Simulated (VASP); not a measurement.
Input:

```xyz
8
Lattice="2.8876 0.0000 0.0000 -1.4438 2.5007 0.0000 0.0000 0.0000 13.1048" Properties=species:S:1:pos:R:3 pbc="T T T"
Al    -0.0024     1.6517     3.2984
Al     1.4550     0.8325     9.8333
V      0.0053     1.6789     7.7004
V      1.4393     0.8460     5.4180
V      1.4339     0.8250     1.1170
V      0.0026     1.6654    11.9643
C      0.0085    -0.0112    -0.0224
C     -0.0108     0.0140     6.5578
```

Level of theory: PBE GGA, VASP's PBE PAW potentials (set 64) (plane waves; VASP). Settings: 400 eV cut-off, 10×10×2 Γ-centred mesh, Gaussian smearing of 0.10 eV, potentials Al V_sv C.

Problem. What does the run give for the energy per atom (σ→0), largest force, band gap (on the k-mesh) with the smallest direct gap where there is one?

Solution. 
```json
{
 "band gap (on the k-mesh)": "none (metal, semimetal or under 0.01 eV)",
 "energy per atom (σ→0)": "-8.263 eV/atom",
 "largest_force": "0.514 eV/Å"
}
```

The structure comes from a computed database's AlV2C entry; how it stands against other phases isn't given here. The cell was not relaxed at this level, atoms are displaced from their ideal sites. The run is not spin-polarised, so no magnetic state was tried.
